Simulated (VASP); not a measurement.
A 70-atom supercell of TiO2 (rutile) holds Ti vacancy with a neighbouring O vacancy in charge state +2. It is relaxed twice, once without spin polarisation (0 μB) and once with the total moment held at 2 μB. Other spin states, such as an open-shell singlet or 4 μB, were not tried. The numbers are results of PBE GGA, VASP's PBE PAW potentials (set 64) (plane waves; VASP 6.6.1), not measurements. Numerical set-up: PREC = Normal, LREAL = Auto, ISYM = 0, NELECT = 372.0, EDIFF = 1E-5, 400 eV cut-off, 1×1×1 Γ-centred mesh, Gaussian smearing of 0.050 eV, potentials Ti O.

The cell is charged, with a uniform compensating background. The supercell is sampled at Γ alone, which is coarse: total energies, pressure and levels can be off, energies of defects by several tenths of an eV.

Which spin state lies lower, and by how much?

The state with 2 μB lies lower, by 0.04 eV. These are energies extrapolated to zero smearing. The unpolarised state has partly filled levels, and its smearing term (0.055 eV) is as large as the difference, which is also within the error of the method. So the order of the two states is not settled.

The cell is a supercell with a defect, built from TiO2 (rutile).
